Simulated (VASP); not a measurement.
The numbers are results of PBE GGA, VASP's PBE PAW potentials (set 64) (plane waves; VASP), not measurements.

VASP ran on this input.

### KPOINTS
```
Automatic mesh
0
Gamma
1 1 1
0 0 0
```

INCAR:
```
# general
SYSTEM    =Ga35N35O
PREC      =Normal
ENCUT     =400
LREAL     =Auto
LASPH     =T
ISYM      =0
NELECT    =285.0

# electronic loop
EDIFF     =1E-6
NELM      =100
NELMIN    =4
ALGO      =Fast
LMAXMIX   =4

# smearing
ISMEAR    =0
SIGMA     =0.05

# functional
GGA       =PE

# spin
ISPIN     =2
MAGMOM    =71*0.0141
NUPDOWN   =1

# output
LWAVE     =T
LCHARG    =F
LORBIT    =11

# other
LHYPERFINE=T
```

File POSCAR:
```
Ga35N35O
1
    4.8683178927    -8.4321738171     0.0000000000
    4.8683178927     8.4321738171     0.0000000000
    0.0000000000     0.0000000000    10.5562839806
Ga N O
35 35 1
Direct
  0.2228947533   0.1117043972   0.2506829439
  0.1108305945   0.2224322870   0.9998095814
  0.2189775639   0.1087887164   0.7500543940
  0.1142292105   0.2245997074   0.5025065519
  0.2219157115   0.4442552054   0.2499584199
  0.1111646680   0.5555838274   0.0005626762
  0.2225612086   0.4447228274   0.7505727242
  0.1110067934   0.5553975812   0.5000974848
  0.2222950489   0.7781002349   0.2505614579
  0.1107276038   0.8882001676   0.0002391696
  0.2219461243   0.7772961851   0.7507388705
  0.1124652682   0.8890874884   0.5016812413
  0.5551208599   0.1118005213   0.2507899442
  0.4444773456   0.2224494529   0.9992057446
  0.5565151679   0.1089056183   0.7501693396
  0.5565753346   0.4467465591   0.2475061823
  0.4443337453   0.5560866541   0.0004673205
  0.5563612553   0.4460016139   0.7499633384
  0.4438004476   0.5581507726   0.5003458842
  0.5556742975   0.7792551937   0.2509566033
  0.4441456215   0.8883447319   0.0002191195
  0.5559417441   0.7774655782   0.7503650651
  0.4431739111   0.8890961277   0.5016919002
  0.8890465081   0.1116819452   0.2507321446
  0.7782676301   0.2225383502   0.0000133421
  0.8888429493   0.1110916568   0.7505752171
  0.7766571826   0.2244644166   0.5024085247
  0.8889155848   0.4443658178   0.2500519643
  0.7783420598   0.5560059350   0.0005095982
  0.8887737031   0.4445991247   0.7505146337
  0.7810141282   0.5582782358   0.5003816424
  0.8900917316   0.7793053100   0.2509734651
  0.7778222147   0.8889516157   0.0007917124
  0.8882826181   0.7775337527   0.7503471315
  0.7782283864   0.8899669012   0.4999406013
  0.2019313743   0.1010699117   0.4338936551
  0.1110770719   0.2226834788   0.1876499365
  0.2210350730   0.1103641165   0.9397424749
  0.1108373058   0.2226956209   0.6897085961
  0.2237280031   0.4450563084   0.4383208729
  0.1110260129   0.5555624727   0.1887774700
  0.2225550283   0.4449178021   0.9384365992
  0.1109252676   0.5550924066   0.6882819718
  0.2218245404   0.7770912895   0.4388793974
  0.1115236182   0.8889654818   0.1879035745
  0.2220239834   0.7774037923   0.9385172620
  0.1100206240   0.8872234803   0.6892909192
  0.5655184126   0.1012026155   0.4339602169
  0.4453593510   0.2243604240   0.1893338294
  0.5561117051   0.1105721318   0.9398300102
  0.4437225705   0.2208178556   0.7116472791
  0.4443226658   0.5563371437   0.1888905473
  0.5562385676   0.4458028341   0.9395599506
  0.4448712549   0.5551609775   0.6871686637
  0.5556544113   0.7783752008   0.4388980288
  0.4439393600   0.8891109190   0.1879539172
  0.5558488368   0.7777366102   0.9384940880
  0.4439040857   0.8872544243   0.6893717662
  0.8896473294   0.1127843979   0.4389446277
  0.7780661878   0.2228003618   0.1877949681
  0.8887095692   0.1108608168   0.9385615954
  0.7784646500   0.2226079211   0.6895961086
  0.8879404223   0.4450770651   0.4383412980
  0.7784616531   0.5562658681   0.1889848108
  0.8890402847   0.4449292009   0.9384452638
  0.7769572665   0.5552144551   0.6871914677
  0.8893059554   0.7784054395   0.4388385013
  0.7779786728   0.8893544832   0.1890294641
  0.8884862835   0.7776650626   0.9385305717
  0.7778472089   0.8891266612   0.6883579124
  0.5693834161   0.4721594583   0.4304104486
```

POTCAR, in this order: Ga N O (PBE.64 set). Program: vasp_gam. Read from the step before: WAVECAR.

What VASP printed:

### OUTCAR
```
 ion  position               nearest neighbor table
   1  0.223  0.112  0.251-  36 1.94  49 1.98  45 1.99  37 1.99  13 3.23  32 3.24   5 3.24   9 3.25
                            14 3.25  10 3.25   2 3.25  12 3.25   4 3.25  24 3.25  16 3.26
   2  0.111  0.222  1.000-  38 1.98  61 1.98  37 1.98  42 1.98  26 3.23   7 3.23   3 3.23   5 3.24
                            25 3.24   6 3.24  24 3.24  33 3.24   1 3.25  17 3.25  14 3.25  10 3.25
   3  0.219  0.109  0.750-  51 1.94  47 1.98  39 1.98  38 2.00   4 3.21  12 3.21  34 3.22  26 3.23
                            10 3.23   2 3.23  11 3.24  14 3.25   7 3.25  18 3.28  15 3.29
   4  0.114  0.225  0.503-  36 1.93  39 1.98  40 1.98  59 2.01   3 3.21   7 3.21  19 3.23  26 3.24
                             8 3.24   5 3.25   1 3.25  12 3.26  35 3.26  24 3.27  27 3.29
   5  0.222  0.444  0.250-  37 1.98  41 1.98  52 1.98  40 1.99   6 3.23  17 3.23   2 3.24   8 3.24
                            19 3.24  24 3.24   1 3.24  28 3.24   4 3.25  16 3.25   9 3.25  20 3.26
   6  0.111  0.556  0.001-  46 1.98  42 1.98  65 1.98  41 1.99   5 3.23  28 3.23  11 3.23   7 3.24
                            30 3.24   9 3.24  10 3.24  21 3.24  17 3.24  25 3.24   2 3.24  29 3.24
   7  0.223  0.445  0.751-  39 1.98  42 1.98  43 1.98  54 1.99   4 3.21   2 3.23  17 3.23  19 3.23
                             6 3.24   8 3.24  11 3.24  22 3.24  18 3.24  26 3.25  30 3.25   3 3.25
   8  0.111  0.555  0.500-  44 1.98  43 1.99  63 1.99  40 1.99  19 3.23  31 3.23   9 3.24  28 3.24
                             4 3.24   5 3.24  27 3.24  30 3.24  11 3.24   7 3.24  23 3.24  12 3.24
   9  0.222  0.778  0.251-  56 1.98  45 1.98  41 1.99  44 1.99   8 3.24  10 3.24  21 3.24   6 3.24
                            12 3.24  23 3.24  20 3.24  32 3.24  13 3.24   1 3.25  28 3.25   5 3.25
  10  0.111  0.888  0.000-  38 1.98  45 1.98  46 1.98  69 1.98   3 3.23  11 3.23  32 3.24  29 3.24
                             9 3.24  34 3.24   6 3.24  33 3.25  21 3.25   1 3.25  14 3.25   2 3.25
  11  0.222  0.777  0.751-  47 1.98  58 1.98  46 1.98  43 1.99  23 3.22  12 3.22  10 3.23  21 3.23
                             6 3.23   8 3.24   7 3.24  30 3.24   3 3.24  15 3.24  34 3.25  22 3.25
  12  0.112  0.889  0.502-  36 1.93  47 1.98  44 1.98  67 2.00   3 3.21  23 3.22  11 3.22  31 3.22
                            34 3.23   9 3.24   8 3.24  32 3.24   1 3.25   4 3.26  35 3.26
  13  0.555  0.112  0.251-  48 1.94  49 1.98  56 1.99  60 1.99   1 3.23  20 3.24  28 3.24   9 3.24
                            14 3.25  23 3.25  27 3.25  21 3.25  25 3.25  24 3.25  16 3.25
  14  0.444  0.222  0.999-  53 1.99  38 1.99  50 1.99  49 2.01  16 3.23  18 3.24  15 3.24   3 3.25
                            13 3.25   1 3.25   2 3.25  17 3.25  29 3.25  25 3.25  21 3.25  10 3.25
  15  0.557  0.109  0.750-  51 1.94  58 1.98  62 1.98  50 2.00  27 3.21  23 3.21  22 3.22  26 3.23
                            21 3.23  25 3.23  11 3.24  14 3.24  30 3.25  18 3.28   3 3.29
  16  0.557  0.447  0.248-  71 1.94  52 1.97  64 1.97  49 1.97  17 3.21  29 3.21  14 3.23  20 3.24
                            32 3.24   5 3.25  28 3.25  13 3.25   1 3.26  19 3.27  31 3.27
  17  0.444  0.556  0.000-  57 1.98  53 1.98  42 1.98  52 1.99  16 3.21   5 3.23  22 3.23   7 3.23
                            21 3.24  18 3.24   6 3.24  33 3.24  20 3.25   2 3.25  14 3.25  29 3.25
  18  0.556  0.446  0.750-  51 1.94  66 1.97  54 1.98  53 2.00  22 3.23  34 3.23  14 3.24  29 3.24
                            17 3.24  30 3.24   7 3.24  31 3.24  19 3.25  15 3.28   3 3.28
  19  0.444  0.558  0.500-  71 1.94  55 1.97  40 1.97  54 1.97  22 3.22  23 3.23  20 3.23   8 3.23
                             4 3.23   7 3.23   5 3.24  35 3.24  18 3.25  16 3.27  31 3.28
  20  0.556  0.779  0.251-  56 1.98  55 1.98  68 1.99  52 1.99  19 3.23  35 3.23  21 3.24  33 3.24
                             9 3.24  13 3.24  24 3.24  16 3.24  23 3.24  17 3.25   5 3.26  32 3.26
  21  0.444  0.888  0.000-  50 1.98  56 1.98  46 1.98  57 1.98  15 3.23  11 3.23  20 3.24  17 3.24
                            22 3.24   9 3.24   6 3.24  10 3.25  33 3.25  13 3.25  14 3.25  25 3.25
  22  0.556  0.777  0.750-  58 1.98  70 1.98  57 1.99  54 1.99  19 3.22  15 3.22  18 3.23  17 3.23
                            34 3.24  23 3.24  21 3.24  33 3.24  35 3.24   7 3.24  26 3.24  11 3.25
  23  0.443  0.889  0.502-  48 1.93  44 1.98  58 1.98  55 2.00  15 3.21  12 3.22  11 3.22  19 3.23
                            22 3.24   9 3.24   8 3.24  20 3.24  13 3.25  27 3.26  35 3.26
  24  0.889  0.112  0.251-  68 1.98  59 1.99  37 1.99  60 1.99  35 3.23  33 3.24   5 3.24  28 3.24
                            25 3.24  32 3.24  20 3.24   2 3.24   1 3.25  13 3.25  27 3.27   4 3.27
  25  0.778  0.223  0.000-  50 1.98  61 1.98  60 1.98  65 1.98  26 3.23  30 3.23  15 3.23  28 3.24
                             2 3.24  24 3.24   6 3.24  33 3.25  29 3.25  13 3.25  14 3.25  21 3.25
  26  0.889  0.111  0.751-  62 1.98  39 1.98  70 1.98  61 1.98  15 3.23   3 3.23   2 3.23  25 3.23
                             4 3.24  35 3.24  27 3.24  33 3.24  22 3.24  34 3.25  30 3.25   7 3.25
  27  0.777  0.224  0.502-  48 1.93  62 1.98  63 1.98  59 2.01  15 3.21  30 3.21  31 3.23  26 3.24
                             8 3.24  28 3.25  13 3.25  23 3.26  35 3.26  24 3.27   4 3.29
  28  0.889  0.444  0.250-  60 1.98  41 1.98  64 1.98  63 1.99   6 3.23  29 3.23  25 3.24   8 3.24
                            31 3.24  24 3.24   5 3.24  13 3.24  27 3.25  16 3.25   9 3.25  32 3.26
  29  0.778  0.556  0.001-  53 1.98  69 1.98  65 1.98  64 1.99  16 3.21  28 3.23  34 3.23  30 3.23
                            10 3.24  18 3.24   6 3.24  33 3.24  32 3.25  25 3.25  14 3.25  17 3.25
  30  0.889  0.445  0.751-  62 1.98  65 1.98  43 1.99  66 1.99  27 3.21  25 3.23  31 3.23  29 3.23
                             6 3.24   8 3.24  11 3.24  18 3.24  34 3.24  26 3.25   7 3.25  15 3.25
  31  0.781  0.558  0.500-  71 1.94  67 1.97  63 1.97  66 1.97  34 3.22  12 3.22  32 3.23   8 3.23
                            27 3.23  30 3.23  28 3.24  35 3.24  18 3.24  16 3.27  19 3.28
  32  0.890  0.779  0.251-  45 1.98  67 1.98  68 1.98  64 1.99  31 3.23  35 3.23  10 3.24  33 3.24
                             1 3.24   9 3.24  24 3.24  16 3.24  12 3.24  29 3.25  28 3.26  20 3.26
  33  0.778  0.889  0.001-  61 1.98  69 1.98  57 1.98  68 1.99  32 3.24  20 3.24  26 3.24  24 3.24
                            22 3.24  34 3.24  17 3.24  29 3.24   2 3.24  10 3.25  25 3.25  21 3.25
  34  0.888  0.778  0.750-  47 1.98  70 1.98  69 1.99  66 1.99  31 3.22   3 3.22  18 3.23  29 3.23
                            12 3.23  22 3.24  10 3.24  33 3.24  35 3.24  30 3.24  26 3.25  11 3.25
  35  0.778  0.890  0.500-  55 1.98  67 1.99  59 1.99  70 1.99  24 3.23  32 3.23  20 3.23  26 3.24
                            22 3.24  34 3.24  31 3.24  19 3.24  23 3.26  12 3.26  27 3.26   4 3.26
  36  0.202  0.101  0.434-   4 1.93  12 1.93   1 1.94
  37  0.111  0.223  0.188-   5 1.98   2 1.98  24 1.99   1 1.99
  38  0.221  0.110  0.940-   2 1.98  10 1.98  14 1.99   3 2.00
  39  0.111  0.223  0.690-   4 1.98   3 1.98  26 1.98   7 1.98
...
```

### OSZICAR
```
       N       E                     dE             d eps       ncg     rms          rms(c)
DAV:   1    -0.426891099610E+03   -0.42689E+03   -0.33614E-06   552   0.452E-03    0.331E-03
RMM:   2    -0.426891099534E+03    0.75546E-07   -0.12710E-06   444   0.209E-03    0.411E-03
RMM:   3    -0.426891099369E+03    0.16530E-06   -0.24299E-07   378   0.102E-03    0.807E-04
RMM:   4    -0.426891099351E+03    0.17721E-07   -0.90367E-08   255   0.633E-04
   1 F= -.42689110E+03 E0= -.42687527E+03  d E =-.316557E-01  mag=     1.0000
```

File OUTCAR:
```
------------------------ aborting loop because EDIFF is reached ----------------------------------------
  FORCE on cell =-STRESS in cart. coord.  units (eV):
  Direction    XX          YY          ZZ          XY          YZ          ZX
  --------------------------------------------------------------------------------------
  Total      -14.6344600    -16.8645675    -24.5719220      2.2120671     -0.5544839     -0.8855758
  in kB      -27.0537669    -31.1764204    -45.4245016      4.0893035     -1.0250380     -1.6371059
  external PRESSURE =     -34.5515630 kB  Pullay stress =       0.0000000 kB
  volume of cell :      866.68
      direct lattice vectors                 reciprocal lattice vectors
     4.868317893 -8.432173817  0.000000000     0.102704879 -0.059296690  0.000000000
     4.868317893  8.432173817  0.000000000     0.102704879  0.059296690  0.000000000
     0.000000000  0.000000000 10.556283981     0.000000000  0.000000000  0.094730305
 POSITION                                       TOTAL-FORCE (eV/Angst)
 -----------------------------------------------------------------------------------
      1.62894     -0.93758      2.64628         0.003013     -0.006753      0.008170
      1.62243      0.94104     10.55427        -0.000361     -0.010409     -0.003543
      1.59567     -0.92913      7.91779        -0.000256      0.003928      0.008890
      1.64953      0.93066      5.30460         0.006523     -0.013609      0.002035
      3.24313      1.87481      2.63863        -0.000992     -0.002324      0.001286
      3.24594      3.74742      0.00594        -0.023420      0.015829      0.001002
      3.24855      1.87331      7.92326        -0.008333     -0.005364     -0.014857
      3.24427      3.74718      5.27917         0.001408      0.002846     -0.000820
      4.87024      4.68665      2.64500        -0.001924     -0.003494      0.014313
      4.86310      6.55578      0.00252         0.008374      0.003015      0.001716
      4.86463      4.68281      7.92501         0.002717     -0.012106     -0.012269
      4.87588      6.54861      5.29589        -0.000666     -0.002520     -0.000188
      3.24679     -3.73815      2.64741         0.012442      0.002116     -0.004906
      3.24681     -1.87218     10.54790        -0.005446     -0.010132      0.007129
      3.23948     -3.77432      7.91900        -0.003326     -0.012156     -0.004002
      4.88449     -0.92610      2.61275         0.002447     -0.004049      0.002086
      4.87036      0.94232      0.00493         0.002022     -0.008689      0.000983
      4.87982     -0.93057      7.91683         0.005388      0.014211      0.005036
      4.87782      0.96422      5.28179         0.007700      0.009215      0.000221
      6.49886      1.88527      2.64917        -0.001734     -0.001033     -0.001384
      6.48699      3.74556      0.00231         0.010176      0.003695      0.004031
      6.49145      1.86793      7.92107         0.000994      0.006531     -0.013764
      6.48591      3.76009      5.29600         0.003831      0.003598      0.009563
      4.87186     -6.55487      2.64680         0.004381      0.008135     -0.008438
      4.87224     -4.68601      0.00014        -0.008887     -0.000786     -0.002557
      4.86800     -6.55813      7.92329        -0.004458     -0.002010     -0.002084
      4.87378     -4.65619      5.30357         0.018986      0.008251      0.006442
      6.49084     -3.74852      2.63962        -0.004563      0.008605     -0.000984
      6.49603     -1.87478      0.00538        -0.004605      0.004158      0.006013
      6.49128     -3.74536      7.92265         0.003039     -0.001840      0.001189
      6.52010     -1.87815      5.28217         0.005158     -0.002047     -0.005665
      8.12716     -0.93417      2.64935        -0.017366     -0.008520     -0.003749
      8.11438      0.93706      0.00836         0.001854      0.006880     -0.009135
      8.10972     -0.93385      7.92088        -0.006628      0.013477     -0.004306
      8.12130      0.94220      5.27751         0.007831     -0.013203     -0.000989
      1.47511     -0.85048      4.58030         0.010598      0.002062      0.010347
      1.62485      0.94108      1.98089         0.001681      0.008475      0.002522
      1.61336     -0.93320      9.92019         0.001238      0.002578      0.009298
      1.62374      0.94321      7.28076         0.002903     -0.005333     -0.008022
      3.25585      1.86628      4.62704         0.000920     -0.005062     -0.009233
      3.24516      3.74841      1.99279         0.007674     -0.003160     -0.001200
      3.24947      1.87500      9.90640         0.002138      0.003731     -0.003419
      3.24239      3.74529      7.26570        -0.002494      0.010293      0.005219
      4.86304      4.68211      4.63294         0.004653      0.002772     -0.006393
      4.87070      6.55552      1.98356         0.001107     -0.002438      0.002987
      4.86553      4.68306      9.90725        -0.005260     -0.004996      0.002656
      4.85490      6.55351      7.27635        -0.000198      0.001569     -0.006391
      3.24581     -3.91519      4.58101        -0.011470      0.007580      0.008214
      3.26041     -1.86350      1.99866        -0.009972     -0.000835      0.003634
      3.24563     -3.75687      9.92111        -0.009880      0.002957      0.008749
      3.23519     -1.87957      7.51235        -0.001854     -0.002869      0.015280
      4.87153      0.94453      1.99398         0.005367      0.019455      0.004740
      4.87826     -0.93121      9.91826         0.003763      0.007026      0.002785
      4.86847      0.92998      7.25395        -0.002661     -0.007282     -0.000243
      6.49448      1.87802      4.63313        -0.011870     -0.000582     -0.001894
      6.48971      3.75376      1.98409        -0.003873     -0.014351     -0.003367
      6.49232      1.87100      9.90701        -0.013894      0.002611     -0.001228
      6.48050      3.73841      7.27720        -0.002508      0.004590     -0.009342
      4.88016     -6.55064      4.63362        -0.001590     -0.001203      0.007743
      4.87254     -4.68210      1.98242         0.000427     -0.011585      0.003914
      4.86623     -6.55896      9.90772         0.007349      0.005291      0.002205
      4.87354     -4.68708      7.27957         0.004638      0.014065     -0.001071
      6.48955     -3.73430      4.62726        -0.006264      0.005166      0.002255
      6.49788     -1.87359      1.99498         0.026152      0.001235     -0.004669
      6.49419     -3.74482      9.90649         0.008390     -0.004175     -0.008523
      6.48544     -1.86977      7.25419        -0.003769     -0.009534     -0.002734
      8.11895     -0.93513      4.63250        -0.001682     -0.000912      0.010828
      8.11711      0.93914      1.99545        -0.005096      0.009578      0.002356
      8.11135     -0.93446      9.90740        -0.005138     -0.012821     -0.012608
      8.11536      0.93833      7.26650        -0.000153     -0.013643     -0.008359
      5.07056     -0.81981      4.54353        -0.004691     -0.003701     -0.003505
 -----------------------------------------------------------------------------------
    total drift:                                0.014757      0.060086     -0.254182
  FREE ENERGIE OF THE ION-ELECTRON SYSTEM (eV)
  ---------------------------------------------------
  free  energy   TOTEN  =      -426.8910993511 eV

  energy  without entropy=     -426.8594436769  energy(sigma->0) =     -426.87527151

 total charge

# of ion       s       p       d       tot
------------------------------------------
    1        0.987   1.352   0.357   2.696
    2        0.988   1.347   0.357   2.692
    3        0.987   1.367   0.365   2.719
    4        0.994   1.365   0.362   2.720
    5        0.986   1.344   0.356   2.685
    6        0.985   1.342   0.356   2.683
    7        0.985   1.341   0.355   2.682
    8        0.986   1.336   0.353   2.675
    9        0.986   1.341   0.354   2.680
   10        0.988   1.348   0.357   2.693
   11        0.986   1.347   0.358   2.691
   12        0.992   1.373   0.365   2.730
   13        0.987   1.352   0.357   2.696
...
```
(Selected blocks of OUTCAR.)

At this cut-off the stress carries a Pulay error, which pulls relaxed volumes low. The cell is charged, with a uniform compensating background. NUPDOWN holds the total moment at 1 μB, which is probably not the ground state: the highest filled spin-down level (2.48 eV) lies above the lowest empty spin-up level (2.41 eV), so a higher-spin state may well be lower in energy.  The supercell is sampled at Γ alone, which is coarse: total energies, pressure and levels can be off, energies of defects by several tenths of an eV.

The cell is a supercell with a defect, built from GaN (wurtzite): O_N-vac_Ga, charge +1.
